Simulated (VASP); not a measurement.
Calculation: PBEsol GGA, VASP's PBE PAW potentials (set 64) (plane waves; VASP 6.6.1).

The input files of a VASP run:

### INCAR
```
SYSTEM = Gd(SiRu)2
PREC = Accurate
ENCUT = 300
EDIFF = 1E-6
NELM = 100
ALGO = Normal
LREAL = .FALSE.
LASPH = .TRUE.
ISMEAR = 0
SIGMA = 0.272
GGA = PS
LMAXMIX = 6
LWAVE = .FALSE.
LCHARG = .FALSE.
ISIF = 2
ISPIN = 2
LORBIT = 11
```

**KPOINTS**
```
Automatic mesh
0
Gamma
5 5 5
0 0 0
```

File POSCAR:
```
Gd(SiRu)2
1
   -2.0807870000     2.0807870000     4.7867720000
    2.0807870000    -2.0807870000     4.7867720000
    2.0807870000     2.0807870000    -4.7867720000
Gd Si Ru
1 2 2
Direct
  0.0000000000   0.0000000000   0.0000000000
  0.3665000000   0.3665000000   0.0000000000
  0.6335000000   0.6335000000   0.0000000000
  0.2500000000   0.7500000000   0.5000000000
  0.7500000000   0.2500000000   0.5000000000
```

POTCAR, in this order: Gd Si Ru_pv (PBE.64 set). Program: vasp_std. The INCAR's line for the spin-polarised start is left out here.

What VASP printed:

File OUTCAR:
```
 ion  position               nearest neighbor table
   1  0.000  0.000  0.000-   5 3.17   4 3.17   4 3.17   5 3.17   4 3.17   5 3.17   5 3.17   4 3.17
                             3 3.21   3 3.21   2 3.21   2 3.21   3 3.21   2 3.21   3 3.21   2 3.21
   2  0.367  0.367  0.000-   4 2.36   5 2.36   4 2.36   5 2.36   3 2.56   1 3.21   1 3.21   1 3.21
                             1 3.21
   3  0.633  0.633  0.000-   4 2.36   5 2.36   4 2.36   5 2.36   2 2.56   1 3.21   1 3.21   1 3.21
                             1 3.21
   4  0.250  0.750  0.500-   2 2.36   3 2.36   2 2.36   3 2.36   5 2.94   5 2.94   5 2.94   5 2.94
                             1 3.17   1 3.17   1 3.17   1 3.17
   5  0.750  0.250  0.500-   2 2.36   3 2.36   2 2.36   3 2.36   4 2.94   4 2.94   4 2.94   4 2.94
                             1 3.17   1 3.17   1 3.17   1 3.17
  LATTYP: Found a body centered tetragonal cell.
 ALAT       =     4.1615740000
 C/A-ratio  =     2.3004622770
 Subroutine PRICEL returns:
 Original cell was already a primitive cell.
 Subroutine GETGRP returns: Found 16 space group operations
The static configuration has the point symmetry D_4h.
The dynamic configuration has the point symmetry D_4h.
The overall configuration has the point symmetry D_4h.
 Subroutine INISYM returns: Found 16 space group operations
 Subroutine IBZKPT returns following result:
 Found     18 irreducible k-points:

 Following reciprocal coordinates:
            Coordinates               Weight
  0.000000  0.000000  0.000000      1.000000
  0.200000  0.000000 -0.000000      8.000000
  0.400000 -0.000000  0.000000      8.000000
  0.200000  0.200000 -0.000000      8.000000
  0.400000  0.200000 -0.000000     16.000000
 -0.400000  0.200000 -0.000000     16.000000
 -0.200000  0.200000  0.000000      4.000000
  0.400000  0.400000 -0.000000      8.000000
 -0.400000  0.400000  0.000000      4.000000
  0.200000  0.200000  0.200000      8.000000
 -0.200000  0.200000  0.200000      4.000000
 -0.400000  0.400000  0.200000      8.000000
 -0.200000  0.400000  0.200000      8.000000
 -0.400000 -0.400000  0.200000      8.000000
...
```

### OSZICAR
```
       N       E                     dE             d eps       ncg     rms          rms(c)
DAV:   1     0.328734851261E+03    0.32873E+03   -0.19747E+04  3824   0.227E+03
DAV:   2    -0.403999741121E+01   -0.33277E+03   -0.30794E+03  3172   0.424E+02
DAV:   3    -0.440023920578E+02   -0.39962E+02   -0.37564E+02  3092   0.108E+02
DAV:   4    -0.482596562653E+02   -0.42573E+01   -0.41983E+01  4548   0.309E+01
DAV:   5    -0.484500940187E+02   -0.19044E+00   -0.19015E+00  4180   0.703E+00    0.467E+01
DAV:   6    -0.538520089564E+02   -0.54019E+01   -0.30575E+01  3444   0.924E+01    0.141E+02
DAV:   7    -0.493811459499E+02    0.44709E+01   -0.74758E+01  3424   0.856E+01    0.476E+01
DAV:   8    -0.484056513680E+02    0.97549E+00   -0.41820E+00  3376   0.459E+01    0.444E+01
DAV:   9    -0.895129312025E+02   -0.41107E+02   -0.34619E+01  3424   0.106E+02    0.187E+02
DAV:  10    -0.966233570030E+02   -0.71104E+01   -0.55519E+00  3624   0.103E+01    0.202E+02
DAV:  11    -0.480535087200E+02    0.48570E+02   -0.25498E+01  3276   0.661E+01    0.990E+01
DAV:  12    -0.486001090955E+02   -0.54660E+00   -0.61445E+00  4284   0.307E+01    0.312E+01
DAV:  13    -0.486575099298E+02   -0.57401E-01   -0.94974E-01  3556   0.468E+00    0.236E+01
DAV:  14    -0.489643649370E+02   -0.30686E+00   -0.57905E-01  3784   0.205E+01    0.257E+01
DAV:  15    -0.489872928430E+02   -0.22928E-01   -0.13965E-01  3936   0.210E+00    0.274E+01
DAV:  16    -0.487506777512E+02    0.23662E+00   -0.18294E-01  3208   0.121E+01    0.300E+01
DAV:  17    -0.486491215715E+02    0.10156E+00   -0.10196E-01  3880   0.743E+00    0.316E+01
DAV:  18    -0.486469067198E+02    0.22149E-02   -0.32806E-02  3776   0.688E-01    0.323E+01
DAV:  19    -0.486739746823E+02   -0.27068E-01   -0.80887E-03  3584   0.233E+00    0.311E+01
DAV:  20    -0.486796779572E+02   -0.57033E-02   -0.13917E-03  4408   0.446E-01    0.307E+01
DAV:  21    -0.487462640629E+02   -0.66586E-01   -0.31018E-02  3760   0.531E+00    0.232E+01
DAV:  22    -0.489433774895E+02   -0.19711E+00   -0.15491E-01  3588   0.112E+01    0.209E+01
DAV:  23    -0.490392895517E+02   -0.95912E-01   -0.91420E-02  4596   0.414E+00    0.200E+01
DAV:  24    -0.490412284202E+02   -0.19389E-02   -0.23975E-02  3460   0.480E-01    0.193E+01
DAV:  25    -0.490680167308E+02   -0.26788E-01   -0.23038E-03  3836   0.109E+00    0.195E+01
DAV:  26    -0.490827846043E+02   -0.14768E-01   -0.18064E-03  4756   0.576E-01    0.190E+01
DAV:  27    -0.490318874822E+02    0.50897E-01   -0.19408E-02  3296   0.236E+00    0.142E+01
DAV:  28    -0.490224542884E+02    0.94332E-02   -0.17561E-03  4504   0.650E-01    0.140E+01
DAV:  29    -0.489001854359E+02    0.12227E+00   -0.55722E-02  3244   0.621E+00    0.109E+01
DAV:  30    -0.486874749278E+02    0.21271E+00   -0.20941E-01  3072   0.131E+01    0.718E+00
DAV:  31    -0.485956016173E+02    0.91873E-01   -0.11338E-01  4116   0.705E+00    0.768E+00
DAV:  32    -0.485612774208E+02    0.34324E-01   -0.43070E-02  4728   0.296E+00    0.651E+00
DAV:  33    -0.485333713061E+02    0.27906E-01   -0.11724E-02  3840   0.277E+00    0.590E+00
DAV:  34    -0.485023853149E+02    0.30986E-01   -0.15441E-02  3400   0.353E+00    0.540E+00
DAV:  35    -0.484624857223E+02    0.39900E-01   -0.46482E-02  3296   0.637E+00    0.524E+00
DAV:  36    -0.484615183352E+02    0.96739E-03   -0.25664E-02  4220   0.780E-01    0.470E+00
DAV:  37    -0.484591367872E+02    0.23815E-02   -0.21680E-03  4392   0.504E-01    0.451E+00
DAV:  38    -0.484609222443E+02   -0.17855E-02   -0.21705E-03  3684   0.685E-01    0.380E+00
DAV:  39    -0.484569304042E+02    0.39918E-02   -0.13422E-03  3184   0.101E+00    0.438E+00
DAV:  40    -0.484551321855E+02    0.17982E-02   -0.51937E-04  4072   0.456E-01    0.487E+00
DAV:  41    -0.484441292802E+02    0.11003E-01   -0.34312E-02  3108   0.517E+00    0.413E+00
DAV:  42    -0.484449337882E+02   -0.80451E-03   -0.64362E-03  3584   0.289E-01    0.363E+00
DAV:  43    -0.484450466182E+02   -0.11283E-03   -0.31795E-04  4588   0.977E-02    0.368E+00
DAV:  44    -0.484451163326E+02   -0.69714E-04   -0.14004E-04  3436   0.281E-01    0.358E+00
DAV:  45    -0.484451622371E+02   -0.45904E-04   -0.16091E-04  3196   0.334E-01    0.334E+00
DAV:  46    -0.484452713570E+02   -0.10912E-03   -0.22704E-04  3676   0.361E-01    0.304E+00
DAV:  47    -0.484459045246E+02   -0.63317E-03   -0.10694E-03  3532   0.824E-01    0.259E+00
DAV:  48    -0.484452802594E+02    0.62427E-03   -0.66159E-04  3364   0.646E-01    0.239E+00
DAV:  49    -0.484451507067E+02    0.12955E-03   -0.18905E-04  3728   0.277E-01    0.216E+00
DAV:  50    -0.484450276025E+02    0.12310E-03   -0.30005E-04  3828   0.365E-01    0.170E+00
DAV:  51    -0.484451248247E+02   -0.97222E-04   -0.15344E-03  3172   0.952E-01    0.794E-01
DAV:  52    -0.484449678777E+02    0.15695E-03   -0.17098E-04  4392   0.222E-01    0.471E-01
DAV:  53    -0.484449347709E+02    0.33107E-04   -0.11105E-04  4048   0.548E-02    0.423E-01
DAV:  54    -0.484448931817E+02    0.41589E-04   -0.80445E-05  3256   0.222E-01    0.477E-01
DAV:  55    -0.484448957621E+02   -0.25804E-05   -0.12392E-04  3696   0.254E-01    0.293E-01
DAV:  56    -0.484448983996E+02   -0.26375E-05   -0.49400E-05  3532   0.369E-02    0.997E-02
DAV:  57    -0.484448949167E+02    0.34829E-05   -0.61677E-06  2984   0.522E-02    0.652E-02
DAV:  58    -0.484448940619E+02    0.85479E-06   -0.14414E-06  2208   0.168E-02
   1 F= -.48444894E+02 E0= -.48401211E+02  d E =-.873652E-01  mag=     7.1237
```

File OUTCAR:
```
------------------------ aborting loop because EDIFF is reached ----------------------------------------
  FORCE on cell =-STRESS in cart. coord.  units (eV):
  Direction    XX          YY          ZZ          XY          YZ          ZX
  --------------------------------------------------------------------------------------
  Total       -0.9003066     -0.9003066     -0.6387024      0.0000000      0.0000000      0.0000000
  in kB      -17.3997506    -17.3997506    -12.3438654      0.0000000      0.0000000      0.0000000
  external PRESSURE =     -15.7144555 kB  Pullay stress =       0.0000000 kB
  volume of cell :       82.90
      direct lattice vectors                 reciprocal lattice vectors
    -2.080787000  2.080787000  4.786772000     0.000000000  0.240293697  0.104454526
     2.080787000 -2.080787000  4.786772000     0.240293697  0.000000000  0.104454526
     2.080787000  2.080787000 -4.786772000     0.240293697  0.240293697  0.000000000
 POSITION                                       TOTAL-FORCE (eV/Angst)
 -----------------------------------------------------------------------------------
      0.00000      0.00000      0.00000        -0.000000     -0.000000     -0.000000
      0.00000      0.00000      3.50870         0.000000      0.000000      0.203117
      0.00000      0.00000      6.06484         0.000000      0.000000     -0.203117
      2.08079      0.00000      2.39339        -0.000000     -0.000000     -0.000000
      0.00000      2.08079      2.39339        -0.000000     -0.000000     -0.000000
 -----------------------------------------------------------------------------------
    total drift:                                0.000000     -0.000000      0.000000
  FREE ENERGIE OF THE ION-ELECTRON SYSTEM (eV)
  ---------------------------------------------------
  free  energy   TOTEN  =       -48.4448940619 eV

  energy  without entropy=      -48.3575288749  energy(sigma->0) =      -48.40121147

 total charge

# of ion       s       p       d       f       tot
--------------------------------------------------
    1        2.030   5.588   0.505   7.019  15.142
    2        0.762   0.931   0.000   0.000   1.693
    3        0.762   0.931   0.000   0.000   1.693
    4        0.361   6.285   6.208   0.000  12.853
    5        0.361   6.285   6.208   0.000  12.853
--------------------------------------------------
tot          4.275  20.020  12.921   7.019  44.234

 magnetization (x)

# of ion       s       p       d       f       tot
--------------------------------------------------
    1       -0.003  -0.059   0.084   6.798   6.821
    2       -0.002  -0.002   0.000   0.000  -0.005
    3       -0.002  -0.002   0.000   0.000  -0.005
    4       -0.002   0.004   0.004   0.000   0.006
    5       -0.002   0.004   0.004   0.000   0.006
--------------------------------------------------
tot         -0.011  -0.057   0.093   6.798   6.823
```
(Selected blocks of OUTCAR.)

At this cut-off the stress carries a Pulay error, which pulls relaxed volumes low. The run has a spin-polarised start. With one Gd in the cell, the order is ferromagnetic by construction; antiferromagnetic and spiral orders, such as the real compound's at low temperature, were not tried.

The structure comes from a computed database's GdRu2Si2 entry (I4/mmm); how it stands against other phases isn't given here. The cell was not relaxed at this level. The k-mesh is coarse (spacing up to 0.43 per Å, 2π included), so the numbers may not be converged in it.
